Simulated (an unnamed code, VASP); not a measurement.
# SnCl (honeycomb Sn sheet capped with Cl on both sides): VASP beside the unnamed code

One calculation is typed for both programs; each brings its own data sets. How far apart do they land? Of the first pair: The structure shown is the start of the unnamed-code relaxation below; VASP solves that cell, so the two are compared at the walk's first step.

Method: plane waves, with VASP 6.6.1 beside it; PBE, in the unnamed code.

## 1. The structure

The cell holds 4 atoms: 2 Sn and 2 Cl. Cell: a = 5.021 Å, b = 5.021 Å, c = 18.320 Å, α = 90.0°, β = 90.0°, γ = 120.0°. As first built, before any earlier steps moved the atoms or strained the cell (in the runner's words): own sheet built from covalent radii; start for a relaxation. Vacuum lies along c.

## 2. The unnamed code: relaxation, PBE

The unnamed code runs on its default PAW (the set named soft_2) files.

The two programs are compared at the cell with which this relaxation starts, whose forces are those of its first step.

input.yaml reads:

```yaml
crystal:
  lattice:
    - [5.020776, 0.0, 0.0]
    - [-2.510388, 4.348119, 0.0]
    - [0.0, 0.0, 18.32]
  atoms:
    - { symbol: Sn, position: [0.33333333, 0.66666667, 0.51364629] }
    - { symbol: Sn, position: [0.66666667, 0.33333333, 0.48635371] }
    - { symbol: Cl, position: [0.33333333, 0.66666667, 0.64519651] }
    - { symbol: Cl, position: [0.66666667, 0.33333333, 0.35480349] }
kpoints:
  mp_grid: { grid: [4, 4, 1] }
scf:
  occupations: { method: fermi_dirac, width: 0.05 }
  max_iter: 100
hamiltonian:
  xc: pbe
relax:
  adjacent_minimum: "off"
  f_tol: 0.05
  max_steps: 40
  cell: { fix: [c, alpha, beta] }
```

Run with:

```
$ dft run input.yaml --threads 4 --pin off --max-ram 10240MiB --backend cpu --events-out ev --progress --plain --runs-dir out
```

Numbers of over 12 decimals in the logs are rounded to 6 here.

The log of the run:

```text
Engine: dft, aarch64-unknown-linux-gnu
Pseudopotentials: kind: paw
Pseudopotential: Sn, paw, valence charge 14, recommended cutoff 420 eV (normal), Sn.paw
Pseudopotential: Cl, paw, valence charge 7, recommended cutoff 420 eV (normal), Cl.paw
Functional definition: PBE
  parameter kappa = 0.804
  parameter beta = 0.066725
  exchange = pbe_x(kappa = kappa, mu = beta*pi^2/3)
  correlation = pbe_c(beta = beta)
Crystal: 4 atoms, lattice volume = 399.943 Å³
Basis set: ecut = 420 eV, 7855 PW (Γ), exchange–correlation on 72×72×250 points (8 copies of the dense FFT grid, shifted against one another)
Bands: 26, of which v1, the nominal top of the filled ones, is band 21 counted from 1 (20 counted from 0)
Symmetry: 12 space group operations
Space group: P-3m1 (ITA 164), of the structure as read, at distance tolerance 7.4e-5 Å
k-points: 4 of 16
Non-local potential: Sn, projectors of the file, l = 0: 2, l = 1: 2, l = 2: 2, l = 3: 2
Non-local potential: Cl, projectors of the file, l = 0: 2, l = 1: 2, l = 2: 2
PAW form: soft (Blöchl's): semilocal exchange-correlation on the pseudo side does not see the compensation charge
PAW one-centre angular grid: Sn, 590 points (default); XC on 64 Gauss nodes
PAW one-centre angular grid: Cl, 110 points (default); XC on 64 Gauss nodes
Initial density: superposition of atomic densities (neutral atoms: chi_scale 0, normalization atom), corrected by the library's trained network
Initial wavefunctions: pseudopotential atomic-orbital guess
Functional: x = pbe(κ = 0.804, μ = 0.219515), c = pbe(β = 0.066725)
SCF iter   1: F=—  HF=-14209.721270 eV  |F-HF|=—  |Δ(HF+E_count)|=         —  Δρ=2.14e-3  dr2=7.96e-2  ethr=1.77e-3  ⟨swp⟩=8.2  Hψ=587  notcnv=0
preconditioner: auto → LDOS  [insulator: Δε(μ)=1.105 eV  Ē_g=8.789 eV  σ=0.050 eV  W_gap=0.50  n_scr=52 (ndim 8)  ℏωp=8.7 eV  f_vac=0.630  D(μ)=1.26/eV (n_scr^D=4)  ε∞_Penn≈2.0  β→1.0]
SCF iter   2: F=—  HF=-14209.716944 eV  |F-HF|=—  |Δ(HF+E_count)|=   4.33e-3  Δρ=2.47e-3  dr2=4.25e-2  ethr=1.89e-4  ⟨swp⟩=3.2  Hψ=201  notcnv=0  defer=1
SCF iter   3: F=—  HF=-14209.703739 eV  |F-HF|=—  |Δ(HF+E_count)|=   1.32e-2  Δρ=5.05e-4  dr2=1.76e-3  ethr=1.01e-4  ⟨swp⟩=2.2  Hψ=155  notcnv=0  defer=1
SCF iter   4: F=—  HF=-14209.703415 eV  |F-HF|=—  |Δ(HF+E_count)|=   3.24e-4  Δρ=1.89e-4  dr2=3.06e-4  ethr=4.19e-6  ⟨swp⟩=2.2  Hψ=158  notcnv=0  defer=1
SCF iter   5: F=—  HF=-14209.703331 eV  |F-HF|=—  |Δ(HF+E_count)|=   8.45e-5  Δρ=3.62e-5  dr2=7.30e-6  ethr=7.29e-7  ⟨swp⟩=2.5  Hψ=164  notcnv=0  defer=1
SCF iter   6: F=—  HF=-14209.703249 eV  |F-HF|=—  |Δ(HF+E_count)|=   8.22e-5  Δρ=1.06e-5  dr2=3.33e-7  ethr=1.74e-8  ⟨swp⟩=2.8  Hψ=188  notcnv=0  defer=1
SCF iter   7: F=-14209.703249 eV  HF=-14209.703249 eV  |F-HF|=2.25e-8  |Δ(HF+E_count)|=   6.50e-7  Δρ=3.32e-6  dr2=4.26e-8  ethr=2.38e-10  ⟨swp⟩=5.2  Hψ=415  notcnv=0
SCF 1 converged in 7 iterations: F = -14209.703249 eV  dr2 = 4.26e-8
  greatest PAW one-centre occupation: 0.991 electrons in one spin orbital (limit 2), on the Sn atom at site 1 (counted from 0), in its partial waves of l = 2
relax step   1: F+E_penalty+E_count = -14209.70324947 eV  Δ(F+E_penalty+E_count) = +0.000e0 eV  max|allowed force component| = 4.597e-1 eV/Å  Δτ_max = 0.0000 Å  P = -0.126 GPa  Ω = 399.943 Å³  fix = [c, alpha, beta]  reactions: c -0.412 GPa  (7 SCF iters, dr2 threshold 1.00e-7 eV, accepted)
[...]
relax step   2: F+E_penalty+E_count = -14209.64309518 eV  Δ(F+E_penalty+E_count) = +6.015e-2 eV  max|allowed force component| = 5.240e-1 eV/Å  Δτ_max = 0.1923 Å  P = -0.311 GPa  Ω = 398.951 Å³  energy of the carried Pulay correction = +4.087e-5 eV  fix = [c, alpha, beta]  (6 SCF iters, dr2 threshold 4.00e-7 eV, rejected (line search))
[...]
relax step   3: F+E_penalty+E_count = -14209.72335778 eV  Δ(F+E_penalty+E_count) = -2.011e-2 eV  max|allowed force component| = 1.268e-1 eV/Å  Δτ_max = 0.0558 Å  P = +0.051 GPa  Ω = 398.313 Å³  energy of the carried Pulay correction = +6.723e-5 eV  fix = [c, alpha, beta]  reactions: c +0.251 GPa  (9 SCF iters, accepted)
[...]
relax step   4: F+E_penalty+E_count = -14209.72511269 eV  Δ(F+E_penalty+E_count) = -1.755e-3 eV  max|allowed force component| = 2.531e-2 eV/Å  Δτ_max = 0.0211 Å  P = -0.044 GPa  Ω = 396.982 Å³  energy of the carried Pulay correction = +1.223e-4 eV  fix = [c, alpha, beta]  reactions: c -0.055 GPa  (5 SCF iters, dr2 threshold 4.00e-7 eV, accepted)
[...]
relax step   5: F+E_penalty+E_count = -14209.72502806 eV  Δ(F+E_penalty+E_count) = +8.463e-5 eV  max|allowed force component| = 2.541e-2 eV/Å  Δτ_max = 0.0000 Å  P = -0.044 GPa  Ω = 396.982 Å³  fix = [c, alpha, beta]  reactions: c -0.053 GPa  stress off target by 3.94e-2 GPa on what of the cell is left free  SCF on the basis re-selected at this cell (its energy is not comparable with the rows above)  (5 SCF iters)
basis re-selected at this cell: Δ(F+E_penalty+E_count) = +8.463e-5 eV, ΔP = -0.000 GPa vs the last step (what re-selecting the basis moved, of the pressure what is left beyond the Pulay correction that the steps carried, after the strain that the cell walked since its last selection, with what the two solves' SCF thresholds leave and, on support functions, any second-order correction that the steps lacked; it is no m [...]
SCF converged after 5 iterations
Free energy (F): -14209.725028 eV
Harris-Foulkes:  -14209.725028 eV  (|F-HF|=8.73e-11)
Internal energy: -14209.716288 eV  (E = F + TS)
E sigma→0 (E₀):  -14209.720658 eV
Entropy (-TS):   -0.008740 eV (-2.185 meV/atom)
Fermi energy:    -2.890333 eV
--- Per-component energies (eV) ---
  E_band       = -661.721789
  E_kinetic    = 692.051936
  E_local      = -14196.405219  (includes V_loc(G=0)·N_el)
  E_nonlocal   = -7.037661
  E_hartree    = 6994.225033
  E_xc         = -976.255130
  E_vxc        = -431.881011  (∫ρ·V_xc dr)
  E_paw        = -9592.816830  (= ΣΔE_a)
  E_vpaw       = -706.900414  (= ΣTr[D̂ρ^β])
  E_aug_tail   = 0.000180  (compensation charges beyond the density's cutoff)
  E_ewald      = 2876.521403
  E_smearing   = -0.008740  (= −TS)
  E_closure    = 0.000000  (closes the sum)
  Σ components = -14209.725028   (vs F -14209.725028, Δ=0.00e0)
--- Forces (eV/Å), atoms counted from 1 ---
  atom   1  Sn     0.00000000     0.00000000     0.00764680
  atom   2  Sn     0.00000000     0.00000000    -0.00764680
  atom   3  Cl     0.00000000    -0.00000000    -0.02541247
  atom   4  Cl     0.00000000     0.00000000     0.02541247
  max |Σ_I F_I| component: 1.04e-17 eV/Å
--- Stress (GPa, compression-positive) ---
       -0.039418       0.000000       0.000000
        0.000000      -0.039418       0.000000
        0.000000       0.000000      -0.053467
  P = ⅓ Tr σ = -0.0441 GPa (-0.441 kbar)
--- Relaxed structure (4 steps of the walk, 3 accepted, 1 SCFs on fresh bases) ---
  F+E_penalty+E_count = -14209.72502806 eV   max|allowed force component| = 2.541e-2 eV/Å   (the final SCF, on the basis selected at the relaxed cell)
  cell:  # Å, volume = 396.9824 Å³
    - [5.002160, 0, 0]
    - [-2.501080, 4.331998, 0]
    - [0, 0, 18.32]
  atoms:
    - { symbol: Sn, position: [0.333333, 0.666667, 0.517251] }
    - { symbol: Sn, position: [0.666667, 0.333333, 0.482749] }
    - { symbol: Cl, position: [0.333333, 0.666667, 0.647264] }
    - { symbol: Cl, position: [0.666667, 0.333333, 0.352736] }
```

Elapsed: 3.6 s, on 4 threads of Arm Neoverse V2, shared host; peak memory 0.59 GiB.

The column dr2 measures how far the density is from self-consistency, as an energy; F and HF (Harris–Foulkes) agree once it is small.

## 3. VASP: single point, PBE, start cell, pair 1

The same cell, functional, mesh and smearing now go to VASP, with its own data sets.

Lines of VASP's logs that name or quote its potential files are left out.

INCAR reads:

```
SYSTEM = SnCl
PREC = Accurate
ENCUT = 400
EDIFF = 1E-06
NELM = 120
ISMEAR = -1
SIGMA = 0.05
LREAL = .FALSE.
ALGO = Normal
GGA = PE
NBANDS = 27
LORBIT = 11
LWAVE = .FALSE.
LCHARG = .FALSE.
ISIF = 2
LASPH = .TRUE.
GGA_COMPAT = .FALSE.
```

POSCAR reads:

```
SnCl
1.0
    5.0207760000      0.0000000000      0.0000000000
   -2.5103880000      4.3481190000      0.0000000000
    0.0000000000      0.0000000000     18.3200000000
Sn Cl
2 2
Direct
    0.3333333333      0.6666666667      0.5136462882
    0.6666666666      0.3333333334      0.4863537118
    0.3333333333      0.6666666667      0.6451965066
    0.6666666666      0.3333333334      0.3548034934
```

KPOINTS reads:

```
Automatic mesh
0
Gamma
4 4 1
0 0 0
```

Potentials, in the order of the species: Sn_d and Cl (PBE family, release 64).

Run with:

```
$ mpirun -np 1 vasp_std
```

The log of the run:

```text
[banner, memory and clock lines left out]
running    1 mpi-ranks, on    1 nodes
 distrk:  each k-point on    1 cores,    1 groups
 distr:  one band on    1 cores,    1 groups

 POSCAR found type information on POSCAR SnCl
 POSCAR found :  2 types and       4 ions
 LDA part: xc-table for (Slater+PW92), standard interpolation
 POSCAR, INCAR and KPOINTS ok, starting setup
 FFT: planning ... GRIDC
 FFT: planning ... GRID_SOFT
 FFT: planning ... GRID
 WAVECAR not read
 entering main loop
       N       E                     dE             d eps       ncg     rms          rms(c)
DAV:   1     0.320477812163E+03    0.32048E+03   -0.16778E+04   264   0.110E+03
DAV:   2     0.319377201841E+02   -0.28854E+03   -0.28399E+03   265   0.275E+02
DAV:   3    -0.128442299319E+02   -0.44782E+02   -0.44510E+02   261   0.124E+02
DAV:   4    -0.143405370007E+02   -0.14963E+01   -0.14919E+01   253   0.287E+01
DAV:   5    -0.143887762324E+02   -0.48239E-01   -0.48233E-01   328   0.516E+00    0.612E+00
DAV:   6    -0.136963681316E+02    0.69241E+00   -0.11693E+00   301   0.855E+00    0.418E+00
DAV:   7    -0.136319549612E+02    0.64413E-01   -0.49732E-01   258   0.420E+00    0.182E+00
DAV:   8    -0.136311689728E+02    0.78599E-03   -0.97174E-02   272   0.196E+00    0.299E-01
DAV:   9    -0.136311863683E+02   -0.17395E-04   -0.65427E-03   256   0.539E-01    0.189E-01
DAV:  10    -0.136331510419E+02   -0.19647E-02   -0.40882E-03   336   0.314E-01    0.103E-01
DAV:  11    -0.136351241619E+02   -0.19731E-02   -0.17314E-03   234   0.271E-01    0.275E-02
DAV:  12    -0.136357616880E+02   -0.63753E-03   -0.22856E-04   266   0.103E-01    0.242E-02
DAV:  13    -0.136366549009E+02   -0.89321E-03   -0.29846E-04   263   0.684E-02    0.132E-02
DAV:  14    -0.136368117858E+02   -0.15688E-03   -0.31640E-05   234   0.314E-02    0.636E-03
DAV:  15    -0.136369969646E+02   -0.18518E-03   -0.37645E-05   217   0.195E-02    0.625E-03
DAV:  16    -0.136370290639E+02   -0.32099E-04   -0.79823E-06   231   0.955E-03    0.325E-03
DAV:  17    -0.136370342587E+02   -0.51947E-05   -0.15142E-06   229   0.500E-03    0.194E-03
DAV:  18    -0.136370353341E+02   -0.10755E-05   -0.14616E-06   234   0.413E-03    0.257E-03
DAV:  19    -0.136370363831E+02   -0.10490E-05   -0.17944E-07   167   0.173E-03    0.724E-04
DAV:  20    -0.136370361864E+02    0.19676E-06   -0.17618E-07   161   0.247E-03
   1 F= -.13637036E+02 E0= -.13632642E+02  d E =-.878846E-02
```

Parts of OUTCAR (step 3):

```text
ion  position               nearest neighbor table
   1  0.333  0.667  0.514-   3 2.41   2 2.94   2 2.94   2 2.94
   2  0.667  0.333  0.486-   4 2.41   1 2.94   1 2.94   1 2.94
   3  0.333  0.667  0.645-   1 2.41
   4  0.667  0.333  0.355-   2 2.41

  LATTYP: Found a hexagonal cell.
 ALAT       =     5.0207760000
 C/A-ratio  =     3.6488383469

 Subroutine GETGRP returns: Found 12 space group operations
 (whereof 12 operations were pure point group operations)

The static configuration has the point symmetry D_3d.

 Found      4 irreducible k-points:

   k-points           NKPTS =      4   k-points in BZ     NKDIM =      4   number of bands    NBANDS=     27

   dimension x,y,z NGX =    36 NGY =   36 NGZ =  120
   dimension x,y,z NGXF=    72 NGYF=   72 NGZF=  240

   ENCUT  =  400.0 eV  29.40 Ry    5.42 a.u.   8.19  8.19 29.88*2*pi/ulx,y,z

   NELECT =      42.0000    total number of electrons

 k-points in reciprocal lattice and weights: Automatic mesh
   0.00000000  0.00000000  0.00000000       0.062
   0.25000000  0.00000000  0.00000000       0.375
   0.50000000  0.00000000  0.00000000       0.188
   0.25000000  0.25000000  0.00000000       0.375

 average (electrostatic) potential at core
       1-110.3819       2-110.3819       3 -98.2911       4 -98.2911

 E-fermi :  -3.5881

 k-point     1 :       0.0000    0.0000    0.0000
  band No.  band energies     occupation
    ...
     18      -5.4951      2.00000
     19      -5.4951      2.00000
     20      -4.5196      2.00000
     21      -3.5883      1.00223
     22      -3.5883      1.00222
     23      -1.3576      0.00000
     24      -0.3721      0.00000
     25      -0.3721      0.00000
     26       1.6501      0.00000
     27       2.3689      0.00000

 k-point     2 :       0.2500    0.0000    0.0000
  band No.  band energies     occupation
    ...
     17      -5.9506      2.00000
     18      -5.5388      2.00000
     19      -5.5102      2.00000
     20      -5.1945      2.00000
     21      -3.9832      1.99926
     22      -2.4263      0.00000
     23      -0.9973      0.00000
     24       0.2320      0.00000
     25       0.9679      0.00000
     26       1.5241      0.00000
    ...

 k-point     3 :       0.5000    0.0000    0.0000
  band No.  band energies     occupation
    ...
     17      -6.1103      2.00000
     18      -5.5627      2.00000
     19      -5.5314      2.00000
     20      -5.4131      2.00000
     21      -4.2298      1.99999
     22      -2.4443      0.00000
     23      -0.3754      0.00000
     24       0.4971      0.00000
     25       2.6269      0.00000
     26       2.6601      0.00000
    ...

  Total       -0.0202662     -0.0202662     -1.1399608      0.0000000     -0.0000000      0.0000000
  in kB       -0.0811866     -0.0811866     -4.5667028      0.0000000     -0.0000000      0.0000000
  external PRESSURE =      -1.5763587 kB  Pullay stress =       0.0000000 kB

  energy-cutoff  :      400.00
  volume of cell :      399.94
      direct lattice vectors                 reciprocal lattice vectors
     5.020776000  0.000000000  0.000000000     0.199172399  0.114992253  0.000000000
    -2.510388000  4.348119000  0.000000000     0.000000000  0.229984506  0.000000000
     0.000000000  0.000000000 18.320000000     0.000000000  0.000000000  0.054585153

 POSITION                                       TOTAL-FORCE (eV/Angst)
 -----------------------------------------------------------------------------------
     -0.00000      2.89875      9.41000         0.000000     -0.000000      0.467571
      2.51039      1.44937      8.91000        -0.000000      0.000000     -0.467571
     -0.00000      2.89875     11.82000        -0.000000     -0.000000     -0.246876
      2.51039      1.44937      6.50000        -0.000000     -0.000000      0.246876
 -----------------------------------------------------------------------------------
    total drift:                                0.000001     -0.000001     -0.000000

  FREE ENERGIE OF THE ION-ELECTRON SYSTEM (eV)
  ---------------------------------------------------
  free  energy   TOTEN  =       -13.6370361864 eV

  energy  without entropy=      -13.6282477311  energy(sigma->0) =      -13.63264196

 total charge
# of ion       s       p       d       tot
------------------------------------------
    1        1.207   1.013   9.991  12.211
    2        1.207   1.013   9.991  12.211
    3        1.606   3.479   0.000   5.085
    4        1.606   3.479   0.000   5.085
--------------------------------------------------
tot          5.626   8.984  19.982  34.591

[... 1 further part left out ...]
```

## 4. Differences

Known differences besides the potentials themselves: the cutoff is 420 eV in the unnamed code and 400 eV in VASP. Total energies have different zeros and are not compared.

Forces (eV/Å; atoms numbered as in POSCAR):

| atom | unnamed code x, y, z | VASP x, y, z |
| --- | --- | --- |
| Sn1 | 0.000, 0.000, 0.460 | 0.000, 0.000, 0.468 |
| Sn2 | 0.000, 0.000, -0.460 | 0.000, 0.000, -0.468 |
| Cl3 | 0.000, 0.000, -0.236 | 0.000, 0.000, -0.247 |
| Cl4 | 0.000, 0.000, 0.236 | 0.000, 0.000, 0.247 |

The forces differ by 5.5 meV/Å r.m.s., which is 2.6 % of the r.m.s. force of 0.216 eV/Å (both taken over all components). Where the cell holds vacuum, a pressure given here is an average over it and none of the material.

## 5. The unnamed code: relaxation, PBE

This run makes the geometry at which the two programs are then compared.

The structure compared here is the end of the unnamed-code relaxation.

This is the run of step 2 again, met here at its other cell.

## 6. VASP: single point, PBE, cell relaxed in part, pair 2

The same cell, functional, mesh and smearing now go to VASP, with its own data sets.

Edit INCAR of step 3 so:

```diff
@@ -2,3 +2,3 @@
 PREC = Accurate
-ENCUT = 400
+ENCUT = 500
 EDIFF = 1E-06
```

POSCAR reads:

```
SnCl
1.0
    5.0021599125      0.0000000000      0.0000000000
   -2.5010799563      4.3319975580      0.0000000000
    0.0000000000      0.0000000000     18.3200000000
Sn Cl
2 2
Direct
    0.3333333333      0.6666666667      0.5172505304
    0.6666666666      0.3333333334      0.4827494696
    0.3333333333      0.6666666667      0.6472644041
    0.6666666666      0.3333333334      0.3527355959
```

KPOINTS is that of step 3.

Run with:

```
$ mpirun -np 1 vasp_std
```

The log of the run:

```text
[... set-up lines as in an earlier step ...]
 entering main loop
       N       E                     dE             d eps       ncg     rms          rms(c)
DAV:   1     0.338335583494E+03    0.33834E+03   -0.17870E+04   256   0.127E+03
DAV:   2     0.337230205845E+02   -0.30461E+03   -0.29981E+03   251   0.293E+02
DAV:   3    -0.123389806657E+02   -0.46062E+02   -0.45708E+02   255   0.130E+02
DAV:   4    -0.142784400592E+02   -0.19395E+01   -0.19272E+01   250   0.333E+01
[...]
DAV:  17    -0.136593074317E+02   -0.98097E-05   -0.17418E-06   234   0.758E-03    0.108E-03
DAV:  18    -0.136593116555E+02   -0.42238E-05   -0.14874E-06   234   0.428E-03    0.129E-03
DAV:  19    -0.136593115966E+02    0.58950E-07   -0.11154E-07   200   0.168E-03
   1 F= -.13659312E+02 E0= -.13654943E+02  d E =-.873811E-02
```

Parts of OUTCAR (step 6):

```text
  Total       -0.1544278     -0.1544278     -0.2568893      0.0000000      0.0000000     -0.0000000
  in kB       -0.6232537     -0.6232537     -1.0367769      0.0000000      0.0000000     -0.0000000
  external PRESSURE =      -0.7610948 kB  Pullay stress =       0.0000000 kB

 POSITION                                       TOTAL-FORCE (eV/Angst)
 -----------------------------------------------------------------------------------
     -0.00000      2.88800      9.47603        -0.000000      0.000000      0.019225
      2.50108      1.44400      8.84397         0.000000     -0.000000     -0.019225
     -0.00000      2.88800     11.85788         0.000000      0.000000     -0.040184
      2.50108      1.44400      6.46212        -0.000000     -0.000000      0.040184
 -----------------------------------------------------------------------------------
    total drift:                                0.000001     -0.000001     -0.000000

  FREE ENERGIE OF THE ION-ELECTRON SYSTEM (eV)
  ---------------------------------------------------
  free  energy   TOTEN  =       -13.6593115966 eV

  energy  without entropy=      -13.6505734914  energy(sigma->0) =      -13.65494254

[... 1 part as in an earlier step ...]

[... 2 further parts left out ...]
[key lines of the parts left out:]
E-fermi :  -3.4113
```

(Part 1 of 2 ends here.)

[Lines on the potential files, build, host, timing and source positions are cut from VASP's logs without a mark.]

[Logs are printed without paths, hosts, clocks, repeated set-up lines and the standing remarks that a program may print on its own settings, such as how far it seeks lower states.]

[Hosts, paths, dates, database ids (printed as entryN), source tags and the programs' standing remarks are cut or masked in the printed files.]

[VASP runs that did not converge can be left out without a line of their own.]
